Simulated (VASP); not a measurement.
These are PBEsol GGA, VASP's PBE PAW potentials (set 64) (plane waves; VASP) values and carry that method's errors.

The input files of a VASP run:

KPOINTS:
```
Automatic mesh
0
Gamma
9 9 9
0 0 0
```

**INCAR**
```
SYSTEM = RhB
PREC = Accurate; ENCUT = 520; LREAL = .FALSE.
LASPH = .TRUE.
EDIFF = 1E-6; NELM = 100; ALGO = Normal
LMAXMIX = 4
ISMEAR = 0; SIGMA = 0.05
GGA = PS
IBRION = 2; NSW = 60; ISIF = 3
EDIFFG = -0.01
LWAVE = .FALSE.; LCHARG = .FALSE.
```

File POSCAR:
```
RhB
1
   -0.0000000000     2.3082874427     2.3082874427
    2.3082874427     0.0000000000     2.3082874427
    2.3082874427     2.3082874427    -0.0000000000
Rh B
1 1
Direct
  0.0000000000   0.0000000000   0.0000000000
  0.2500000000   0.2500000000   0.2500000000
```

POTCAR, in this order: Rh_pv B (PBE.64 set). Program: vasp_std.

The run wrote:

### OUTCAR
```
 ion  position               nearest neighbor table
   1  0.000  0.000  0.000-   2 2.00   2 2.00   2 2.00   2 2.00
   2  0.250  0.250  0.250-   1 2.00   1 2.00   1 2.00   1 2.00
  LATTYP: Found a face centered cubic cell.
 ALAT       =     4.6165748854
 Subroutine PRICEL returns:
 Original cell was already a primitive cell.
 Subroutine GETGRP returns: Found 24 space group operations
The static configuration has the point symmetry T_d .
The dynamic configuration has the point symmetry T_d .
 Subroutine INISYM returns: Found 24 space group operations
 Subroutine IBZKPT returns following result:
 Found     35 irreducible k-points:

 Following reciprocal coordinates:
            Coordinates               Weight
  0.000000  0.000000  0.000000      1.000000
  0.111111  0.000000  0.000000      8.000000
  0.222222  0.000000  0.000000      8.000000
  0.333333  0.000000  0.000000      8.000000
  0.444444  0.000000  0.000000      8.000000
  0.111111  0.111111  0.000000      6.000000
  0.222222  0.111111  0.000000     24.000000
  0.333333  0.111111  0.000000     24.000000
  0.444444  0.111111  0.000000     24.000000
 -0.444444  0.111111  0.000000     24.000000
 -0.333333  0.111111  0.000000     24.000000
 -0.222222  0.111111  0.000000     24.000000
 -0.111111  0.111111  0.000000     12.000000
  0.222222  0.222222  0.000000      6.000000
  0.333333  0.222222  0.000000     24.000000
  0.444444  0.222222  0.000000     24.000000
 -0.444444  0.222222  0.000000     24.000000
 -0.333333  0.222222  0.000000     24.000000
 -0.222222  0.222222  0.000000     12.000000
  0.333333  0.333333  0.000000      6.000000
  0.444444  0.333333  0.000000     24.000000
 -0.444444  0.333333  0.000000     24.000000
 -0.333333  0.333333  0.000000     12.000000
  0.444444  0.444444  0.000000      6.000000
 -0.444444  0.444444  0.000000     12.000000
  0.333333  0.222222  0.111111     24.000000
  0.444444  0.222222  0.111111     48.000000
 -0.444444  0.222222  0.111111     48.000000
  0.444444  0.333333  0.111111     24.000000
 -0.444444  0.333333  0.111111     48.000000
 -0.333333  0.333333  0.111111     48.000000
 -0.222222  0.333333  0.111111     24.000000
 -0.444444  0.444444  0.111111     24.000000
 -0.333333  0.444444  0.111111     24.000000
 -0.333333  0.444444  0.222222     24.000000
   k-points           NKPTS =     35   k-points in BZ     NKDIM =     35   number of bands    NBANDS=     13
   number of dos      NEDOS =    301   number of ions     NIONS =      2
   total plane-waves  NPLWV =  13824
   dimension x,y,z NGX =    24 NGY =   24 NGZ =   24
   dimension x,y,z NGXF=    48 NGYF=   48 NGZF=   48
   ions per type =               1   1
   PREC   = accura    normal or accurate (medium, high low for compatibility)
   ISTART =      0    job   : 0-new  1-cont  2-samecut
   ICHARG =      2    charge: 1-file 2-atom 10-const
   ISPIN  =      1    spin polarized calculation?
   LNONCOLLINEAR =      F non collinear calculations
   LSORBIT =      F    spin-orbit coupling
   INIWAV =      1    electr: 0-lowe 1-rand  2-diag
   ENCUT  =  520.0 eV  38.22 Ry    6.18 a.u.   6.07  6.07  6.07*2*pi/ulx,y,z
   NELM   =    100;   NELMIN=  2; NELMDL= -5     # of ELM steps
   EDIFF  = 0.1E-05   stopping-criterion for ELM
   LREAL  =      F    real-space projection
   NLSPLINE    = F    spline interpolate recip. space projectors
   LMAXMIX     =    4 max onsite mixed and CHGCAR
   VOSKOWN=      0    Vosko Wilk Nusair interpolation
   EDIFFG = -.1E-01   stopping-criterion for IOM
   NSW    =     60    number of steps for IOM
   NBLOCK =      1;   KBLOCK =     60    inner block; outer block
   IBRION =      2    ionic relax: 0-MD 1-quasi-New 2-CG
...
```

**OSZICAR**
```
       N       E                     dE             d eps       ncg     rms          rms(c)
DAV:   1     0.136954013949E+03    0.13695E+03   -0.11087E+04   910   0.143E+03
DAV:   2    -0.138512079335E+02   -0.15081E+03   -0.14549E+03  1045   0.380E+02
DAV:   3    -0.167497212909E+02   -0.28985E+01   -0.28811E+01  1060   0.572E+01
DAV:   4    -0.167678022391E+02   -0.18081E-01   -0.18080E-01  1045   0.489E+00
DAV:   5    -0.167680736362E+02   -0.27140E-03   -0.27140E-03  1070   0.582E-01    0.170E+01
DAV:   6    -0.154470930666E+02    0.13210E+01   -0.80924E+00  1000   0.376E+01    0.439E+00
DAV:   7    -0.150643150329E+02    0.38278E+00   -0.15461E+00   985   0.167E+01    0.239E+00
DAV:   8    -0.150565635438E+02    0.77515E-02   -0.28457E-02  1045   0.169E+00    0.115E+00
DAV:   9    -0.150550327648E+02    0.15308E-02   -0.38783E-03  1090   0.686E-01    0.807E-02
DAV:  10    -0.150548632248E+02    0.16954E-03   -0.43475E-04   955   0.216E-01    0.320E-02
DAV:  11    -0.150548616173E+02    0.16075E-05   -0.40636E-05  1045   0.765E-02    0.101E-02
DAV:  12    -0.150548611458E+02    0.47147E-06   -0.18900E-06   880   0.119E-02
   1 F= -.15054861E+02 E0= -.15054861E+02  d E =-.150549E+02
```

File OUTCAR:
```
------------------------ aborting loop because EDIFF is reached ----------------------------------------
  FORCE on cell =-STRESS in cart. coord.  units (eV):
  Direction    XX          YY          ZZ          XY          YZ          ZX
  --------------------------------------------------------------------------------------
  Total        0.0011077      0.0011077      0.0011077      0.0000000     -0.0000000     -0.0000000
  in kB        0.0721474      0.0721474      0.0721474      0.0000000     -0.0000000     -0.0000000
  external PRESSURE =       0.0721474 kB  Pullay stress =       0.0000000 kB
  volume of cell :       24.60
      direct lattice vectors                 reciprocal lattice vectors
     0.000000000  2.308287443  2.308287443    -0.216610805  0.216610805  0.216610805
     2.308287443  0.000000000  2.308287443     0.216610805 -0.216610805  0.216610805
     2.308287443  2.308287443  0.000000000     0.216610805  0.216610805 -0.216610805
 POSITION                                       TOTAL-FORCE (eV/Angst)
 -----------------------------------------------------------------------------------
      0.00000      0.00000      0.00000         0.000000      0.000000      0.000000
      1.15414      1.15414      1.15414        -0.000000     -0.000000     -0.000000
 -----------------------------------------------------------------------------------
    total drift:                               -0.000001     -0.000001     -0.000001
  FREE ENERGIE OF THE ION-ELECTRON SYSTEM (eV)
  ---------------------------------------------------
  free  energy   TOTEN  =       -15.0548611458 eV

  energy  without entropy=      -15.0548611458  energy(sigma->0) =      -15.05486115

 reached required accuracy - stopping structural energy minimisation
```
(Selected blocks of OUTCAR.)

### OUTCAR
```
 val. band max:        7.0090745027   @ k =  -0.3333   0.4444   0.2222

 cond. band min:       7.8843374948   @ k =  -0.4444   0.1111   0.0000


 Fermi energy:         7.3781036545

 k-point     1 :       0.0000    0.0000    0.0000
  band No.  band energies     occupation
      1     -38.9244      2.00000
      2     -38.9244      2.00000
      3     -38.9244      2.00000
      4      -2.3386      2.00000
      5       2.7107      2.00000
      6       2.7107      2.00000
      7       2.7107      2.00000
      8       5.6041      2.00000
      9       5.6041      2.00000
     10      16.1450      0.00000
     11      16.1450      0.00000
     12      16.1450      0.00000
     13      16.4468      0.00000

 k-point     2 :       0.1111    0.0000    0.0000
  band No.  band energies     occupation
      1     -38.9369      2.00000
      2     -38.9264      2.00000
      3     -38.9264      2.00000
      4      -2.0933      2.00000
      5       2.6517      2.00000
      6       2.8137      2.00000
      7       2.8137      2.00000
      8       5.5604      2.00000
      9       5.5604      2.00000
     10      15.2417      0.00000
     11      15.9465      0.00000
     12      15.9465      0.00000
     13      16.8739      0.00000

 k-point     3 :       0.2222    0.0000    0.0000
  band No.  band energies     occupation
      1     -38.9684      2.00000
      2     -38.9317      2.00000
      3     -38.9317      2.00000
      4      -1.4347      2.00000
      5       2.5884      2.00000
      6       3.0396      2.00000
      7       3.0396      2.00000
      8       5.5419      2.00000
      9       5.5419      2.00000
     10      12.9996      0.00000
     11      15.3040      0.00000
     12      15.3040      0.00000
     13      17.8297      0.00000

 k-point     4 :       0.3333    0.0000    0.0000
  band No.  band energies     occupation
      1     -39.0040      2.00000
      2     -38.9376      2.00000
      3     -38.9376      2.00000
...
```

The structure was generated: RhB was put into the zinc blende type (F-43m), which need not be its known phase. It was relaxed first, which changed the volume by -31 %. The start is the result of an earlier pass. The band edges printed are those of the 9 × 9 × 9 mesh alone, which misses zone-boundary points such as L and X, so the gap between them is too wide.
